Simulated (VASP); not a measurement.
LiSi2S4, 7 atoms in the cell. The structure is tetragonal, space group P4/mmm (No. 123). Conventional cell: a = 6.110 Å, b = 6.110 Å, c = 2.200 Å, α = 90.00°, β = 90.00°, γ = 90.00°. Li (site symmetry 4/mmm) has 2 Li at 2.20 Å and 8 S at 2.42 Å as nearest neighbours. Around Si (site symmetry mmm) lie 4 S at 2.16 Å and 2 Si at 2.20 Å. S (site symmetry m2m) has 2 Si at 2.16 Å and 2 S at 2.20 Å and 2 Li at 2.42 Å as nearest neighbours. The cell was built by a generator and needn't be a form met in nature.

- Program: VASP 6.6.1
- Task: single point
- Functional: PBE
- Potentials or basis: VASP PAW PBE potentials, release 64 (Li_sv, Si, S)
- Cutoff: 520 eV
- k mesh: 4 × 4 × 8
- Occupations: gaussian, width 0.1 eV
- Spin: no spin polarisation
- Dipole correction: no
- Further INCAR settings: ALGO = Normal; EDIFF = 1e-06; NBANDS = 26

Potentials or basis: VASP PAW PBE potentials, release 64 (Li_sv, Si, S).

Run with:

```bash
$ cat potpaw_PBE.64/Li_sv/POTCAR potpaw_PBE.64/Si/POTCAR potpaw_PBE.64/S/POTCAR > POTCAR
$ mpirun -np 1 vasp_std > vasp.out
```

Hardware: 1 thread of Intel(R) Xeon(R) Platinum 8488C (Sapphire Rapids) (shared host).

How long does it take, and how much memory?

It took 58 s on 1 thread of Intel(R) Xeon(R) Platinum 8488C (Sapphire Rapids), with other jobs on the host, peak memory 0.2 GiB. Counts: scf iterations 14, k points 30.
